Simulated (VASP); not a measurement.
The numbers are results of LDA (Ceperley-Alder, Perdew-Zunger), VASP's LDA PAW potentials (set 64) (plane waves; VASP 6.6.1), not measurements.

The input files of a VASP run:

### INCAR
```
SYSTEM = Cr
PREC = Accurate; ENCUT = 500; LREAL = F
LASPH = T
EDIFF = 1E-6; NELM = 100; ALGO = Normal
LMAXMIX = 4
ISMEAR = 1; SIGMA = 0.1
IBRION = 2; NSW = 40; ISIF = 3
EDIFFG = -0.02; PSTRESS = 100
LWAVE = F; LCHARG = F
```

POSCAR:
```
Cr
1
    2.7594355977    -0.0000000000     0.0000000000
   -0.0000000000     2.7594355977    -0.0000000000
    0.0000000000    -0.0000000000     2.7594355977
Cr
2
Direct
  1.0000000000   1.0000000000   1.0000000000
  0.5000000000   0.5000000000   0.5000000000
```

**KPOINTS**
```
Automatic
0
G
  13 13 13
0 0 0
```

POTCAR, in this order: Cr_pv (LDA.64 set). Program: vasp_std.

The run wrote:

OSZICAR:
```
       N       E                     dE             d eps       ncg     rms          rms(c)
DAV:   1     0.224601109147E+03    0.22460E+03   -0.14035E+04  2696   0.184E+03
DAV:   2    -0.159506327005E+02   -0.24055E+03   -0.23863E+03  2808   0.497E+02
DAV:   3    -0.243291569127E+02   -0.83785E+01   -0.82985E+01  3472   0.105E+02
DAV:   4    -0.244502226047E+02   -0.12107E+00   -0.12103E+00  3376   0.125E+01
DAV:   5    -0.244523321702E+02   -0.21096E-02   -0.21095E-02  3728   0.120E+00    0.173E+01
DAV:   6    -0.213172608815E+02    0.31351E+01   -0.16796E+01  2800   0.509E+01    0.195E+00
DAV:   7    -0.212633958259E+02    0.53865E-01   -0.17883E-01  2856   0.485E+00    0.112E+00
DAV:   8    -0.212332905679E+02    0.30105E-01   -0.26482E-02  3272   0.248E+00    0.151E-01
DAV:   9    -0.212331239133E+02    0.16665E-03   -0.22643E-03  3256   0.514E-01    0.768E-02
DAV:  10    -0.212331833111E+02   -0.59398E-04   -0.16367E-04  3808   0.134E-01    0.389E-02
DAV:  11    -0.212331592528E+02    0.24058E-04   -0.15091E-04  2816   0.157E-01    0.771E-03
DAV:  12    -0.212331594744E+02   -0.22157E-06   -0.14291E-06  2072   0.133E-02
   1 F= -.19921714E+02 E0= -.19921795E+02  d E =-.199217E+02
```

**OUTCAR**
```
------------------------ aborting loop because EDIFF is reached ----------------------------------------
  FORCE on cell =-STRESS in cart. coord.  units (eV):
  Direction    XX          YY          ZZ          XY          YZ          ZX
  --------------------------------------------------------------------------------------
  Total        1.3052156      1.3052156      1.3052156      0.0000000      0.0000000     -0.0000000
  in kB       99.5249664     99.5249664     99.5249664      0.0000000      0.0000000     -0.0000000
  external PRESSURE =      -0.4750336 kB  Pullay stress =     100.0000000 kB
  volume of cell :       21.01
      direct lattice vectors                 reciprocal lattice vectors
     2.759435598  0.000000000  0.000000000     0.362392948  0.000000000  0.000000000
     0.000000000  2.759435598  0.000000000     0.000000000  0.362392948  0.000000000
     0.000000000  0.000000000  2.759435598     0.000000000  0.000000000  0.362392948
 POSITION                                       TOTAL-FORCE (eV/Angst)
 -----------------------------------------------------------------------------------
      0.00000      0.00000      0.00000         0.000000      0.000000      0.000000
      1.37972      1.37972      1.37972        -0.000000     -0.000000     -0.000000
 -----------------------------------------------------------------------------------
    total drift:                               -0.000000      0.000000      0.000000
  FREE ENERGIE OF THE ION-ELECTRON SYSTEM (eV)
  ---------------------------------------------------
  free  energy   TOTEN  =       -21.2331594744 eV

  energy  without entropy=      -21.2334011494  energy(sigma->0) =      -21.23324003
  enthalpy is  TOTEN    =       -19.9217141012 eV   P V=        1.3114453732

 reached required accuracy - stopping structural energy minimisation
```
(Selected blocks of OUTCAR.)

### OUTCAR
```
 val. band max:       12.2175175911   @ k =   0.3077   0.0769   0.0769

 cond. band min:      12.2318260142   @ k =   0.3077   0.0769   0.0000


 Fermi energy:        12.2269612609

 k-point     1 :       0.0000    0.0000    0.0000
  band No.  band energies     occupation
      1     -30.8381      2.00000
      2     -30.8381      2.00000
      3     -30.8381      2.00000
      4     -29.9809      2.00000
      5     -29.9809      2.00000
      6     -29.9809      2.00000
      7       4.1133      2.00000
      8       7.2358      2.00000
      9       7.2358      2.00000
     10      11.1619      2.00000
     11      11.1619      2.00000
     12      11.1619      2.00000
     13      13.4330     -0.00000
     14      13.4330     -0.00000
     15      15.0301      0.00000
     16      15.0301      0.00000

 k-point     2 :       0.0769    0.0000    0.0000
  band No.  band energies     occupation
      1     -30.8397      2.00000
      2     -30.8249      2.00000
      3     -30.8249      2.00000
      4     -30.0085      2.00000
      5     -29.9925      2.00000
      6     -29.9925      2.00000
      7       4.2559      2.00000
      8       7.3103      2.00000
      9       7.3284      2.00000
     10      11.1550      2.00000
     11      11.1550      2.00000
     12      11.2117      2.00000
     13      13.3246     -0.00000
     14      13.4740     -0.00000
     15      14.8335      0.00000
     16      14.8335      0.00000

 k-point     3 :       0.1538    0.0000    0.0000
  band No.  band energies     occupation
      1     -30.8424      2.00000
      2     -30.7863      2.00000
      3     -30.7863      2.00000
      4     -30.0868      2.00000
      5     -30.0271      2.00000
      6     -30.0271      2.00000
      7       4.6718      2.00000
      8       7.5316      2.00000
      9       7.5854      2.00000
     10      11.1432      2.00000
     11      11.1432      2.00000
     12      11.3593      2.00000
     13      13.0091     -0.00000
...
```

The crystal is bcc Cr in its two-atom cubic cell, run without magnetic order. It is a metal: the small distance between the printed band edges comes from the finite k-mesh and is no gap. It was relaxed first under an external pressure of 10 GPa. The run is not spin-polarised, so no magnetic state was tried.
